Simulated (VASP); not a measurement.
OSZICAR of a VASP run on CsI (CsCl type):

File OSZICAR:
```
       N       E                     dE             d eps       ncg     rms          rms(c)
DAV:   1     0.836185995117E+02    0.83619E+02   -0.52419E+03   240   0.878E+02
DAV:   2     0.135064408619E+01   -0.82268E+02   -0.77482E+02   368   0.152E+02
DAV:   3    -0.550034512752E+01   -0.68510E+01   -0.68348E+01   308   0.496E+01
DAV:   4    -0.559576225446E+01   -0.95417E-01   -0.95404E-01   276   0.748E+00
DAV:   5    -0.559700136635E+01   -0.12391E-02   -0.12391E-02   324   0.875E-01    0.157E+00
DAV:   6    -0.546623542657E+01    0.13077E+00   -0.17635E-01   268   0.192E+00    0.119E+00
DAV:   7    -0.543827676543E+01    0.27959E-01   -0.14777E-01   276   0.182E+00    0.609E-01
DAV:   8    -0.544200563272E+01   -0.37289E-02   -0.10581E-02   260   0.658E-01    0.718E-02
DAV:   9    -0.544245738052E+01   -0.45175E-03   -0.11988E-03   284   0.219E-01    0.802E-02
DAV:  10    -0.544254135148E+01   -0.83971E-04   -0.11416E-04   276   0.786E-02    0.128E-02
DAV:  11    -0.544253957204E+01    0.17794E-05   -0.28640E-05   308   0.270E-02    0.533E-03
DAV:  12    -0.544254040811E+01   -0.83606E-06   -0.37126E-06   260   0.137E-02
   1 F= -.54425404E+01 E0= -.54425404E+01  d E =-.544254E+01
```

Q: Which electronic solver shows in the log?

A: It is blocked Davidson (ALGO = Normal, or the opening steps of other solvers). The INCAR had ALGO = Normal.

Q: Can the final energy be trusted as converged?

A: Self-consistency was reached. It stopped with EDIFF = 1E-6, NELM = 100, NSW = 60 and EDIFFG = -0.01 after 1 ionic step (PBE GGA, plane waves, VASP's PBE PAW potentials (set 64)).

The compound is CsI in the CsCl type structure. It was relaxed first, which changed the volume by +7 %. The start is the result of an earlier pass.
